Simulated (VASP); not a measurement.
OSZICAR of a VASP run on HgI2 (space group Cmc2_1):

### OSZICAR
```
       N       E                     dE             d eps       ncg     rms          rms(c)
DAV:   1     0.349537613203E+04    0.34954E+04   -0.35560E+00  1736   0.146E+01    0.603E+00
DAV:   2     0.349522424407E+04   -0.15189E+00   -0.35913E+00  1736   0.960E+00    0.106E+01
DAV:   3     0.349530666002E+04    0.82416E-01   -0.17564E-01  1748   0.199E+00    0.950E+00
DAV:   4     0.349545183667E+04    0.14518E+00   -0.20661E-02  1814   0.637E-01    0.912E+00
DAV:   5     0.349573831645E+04    0.28648E+00   -0.23644E+00  1804   0.448E+00    0.611E+00
DAV:   6     0.349738876498E+04    0.16504E+01   -0.49744E+00  1786   0.684E+00    0.319E+00
DAV:   7     0.349717860610E+04   -0.21016E+00   -0.36153E+00  1780   0.594E+00    0.355E+00
DAV:   8     0.349753516184E+04    0.35656E+00   -0.73853E-02  1784   0.137E+00    0.248E+00
DAV:   9     0.349774441468E+04    0.20925E+00   -0.49084E-02  1774   0.727E-01    0.104E+00
DAV:  10     0.349795179769E+04    0.20738E+00   -0.51097E-02  1774   0.793E-01    0.710E-01
DAV:  11     0.349799593822E+04    0.44141E-01   -0.63941E-03  1876   0.424E-01    0.741E-01
DAV:  12     0.349804569691E+04    0.49759E-01   -0.61886E-04  1988   0.109E-01    0.634E-01
DAV:  13     0.349800300852E+04   -0.42688E-01   -0.48207E-03  1848   0.309E-01    0.746E-01
DAV:  14     0.349810109060E+04    0.98082E-01   -0.31437E-03  1788   0.313E-01    0.313E-01
DAV:  15     0.349809232138E+04   -0.87692E-02   -0.15535E-03  1886   0.195E-01    0.295E-01
DAV:  16     0.349810519658E+04    0.12875E-01   -0.47190E-05  1926   0.344E-02    0.249E-01
DAV:  17     0.349810417105E+04   -0.10255E-02   -0.46824E-05  1880   0.359E-02    0.242E-01
DAV:  18     0.349812497583E+04    0.20805E-01   -0.57203E-05  1846   0.326E-02    0.135E-01
DAV:  19     0.349813710290E+04    0.12127E-01   -0.10399E-04  1894   0.491E-02    0.818E-02
DAV:  20     0.349815277019E+04    0.15667E-01   -0.44803E-05  1948   0.291E-02    0.393E-02
DAV:  21     0.349816540755E+04    0.12637E-01   -0.42909E-05  1876   0.280E-02    0.305E-02
DAV:  22     0.349816095118E+04   -0.44564E-02   -0.19804E-05  1870   0.253E-02    0.357E-02
DAV:  23     0.349816584282E+04    0.48916E-02   -0.36604E-06  1838   0.120E-02    0.867E-03
DAV:  24     0.349816648185E+04    0.63903E-03   -0.21462E-06  1576   0.834E-03    0.671E-03
DAV:  25     0.349816836154E+04    0.18797E-02   -0.61113E-07  1190   0.375E-03    0.807E-03
DAV:  26     0.349816907376E+04    0.71222E-03   -0.38421E-07  1036   0.298E-03    0.704E-03
DAV:  27     0.349816948040E+04    0.40665E-03   -0.12806E-07   994   0.190E-03    0.626E-03
DAV:  28     0.349816852894E+04   -0.95146E-03   -0.96459E-08   994   0.198E-03    0.376E-03
DAV:  29     0.349816906259E+04    0.53365E-03   -0.70334E-08   988   0.176E-03    0.764E-04
DAV:  30     0.349816923964E+04    0.17705E-03   -0.23372E-08   982   0.864E-04    0.942E-04
DAV:  31     0.349816914190E+04   -0.97742E-04   -0.10067E-08   988   0.663E-04    0.126E-03
DAV:  32     0.349816918086E+04    0.38964E-04   -0.62520E-09   964   0.458E-04    0.885E-04
DAV:  33     0.349816927952E+04    0.98654E-04   -0.23723E-09   970   0.254E-04    0.265E-04
DAV:  34     0.349816927713E+04   -0.23868E-05   -0.20484E-09   964   0.281E-04    0.481E-04
DAV:  35     0.349816927131E+04   -0.58195E-05   -0.22017E-10   958   0.971E-05    0.464E-04
DAV:  36     0.349816928271E+04    0.11399E-04   -0.10454E-10   952   0.744E-05    0.309E-04
DAV:  37     0.349816926133E+04   -0.21383E-04   -0.94348E-11   934   0.641E-05    0.340E-04
DAV:  38     0.349816927843E+04    0.17098E-04   -0.14039E-10   940   0.891E-05    0.119E-04
DAV:  39     0.349816928222E+04    0.37970E-05    0.31093E-11   934   0.321E-05    0.511E-05
DAV:  40     0.349816927014E+04   -0.12079E-04    0.75826E-12   940   0.237E-05    0.674E-05
DAV:  41     0.349816926074E+04   -0.93994E-05   -0.59034E-11   934   0.378E-05    0.289E-05
DAV:  42     0.349816925852E+04   -0.22199E-05   -0.28007E-11   940   0.405E-05    0.327E-05
DAV:  43     0.349816925665E+04   -0.18768E-05    0.37056E-12   934   0.218E-05    0.387E-05
DAV:  44     0.349816925458E+04   -0.20726E-05    0.22488E-11   940   0.117E-05    0.331E-05
DAV:  45     0.349816924996E+04   -0.46181E-05    0.34305E-11   934   0.911E-06    0.101E-05
DAV:  46     0.349816924669E+04   -0.32675E-05    0.38517E-11   922   0.101E-05    0.880E-06
DAV:  47     0.349816924523E+04   -0.14593E-05    0.37708E-11   922   0.749E-06    0.122E-05
DAV:  48     0.349816924542E+04    0.18882E-06    0.20581E-11   922   0.509E-06
   1 F= 0.34981692E+04 E0= 0.34981692E+04  d E =-.166987E-13  mag=     0.0000     0.0000    -0.0000
       N       E                     dE             ncg
       N       E                     dE             ncg
       N       E                     dE             ncg
       N       E                     dE             ncg
       N       E                     dE             ncg
```

Question: Which electronic solver shows in the log?

Answer: It is blocked Davidson (ALGO = Normal, or the opening steps of other solvers). The INCAR had ALGO = Normal.

Question: How was spin treated?

Answer: With non-collinear spinors: mag has three components.

Question: Can the final energy be trusted as converged?

Answer: The run converged. It stopped with EDIFF = 1E-6, NELM = 200 (modified Becke-Johnson potential (mBJ) with spin-orbit coupling, plane waves, VASP's PBE PAW potentials (set 64)). mBJ is a potential without an energy functional, so only the levels count.  Without a dispersion term in the relaxation, distances and binding between the weakly bound layers, chains or molecules are unreliable, and so is what depends on them.

The structure comes from a computed database's HgI2 entry (Cmc2_1); how it stands against other phases isn't given here. It was relaxed first, which changed the volume by +11 %. The cell's shape comes from a PBE relaxation.
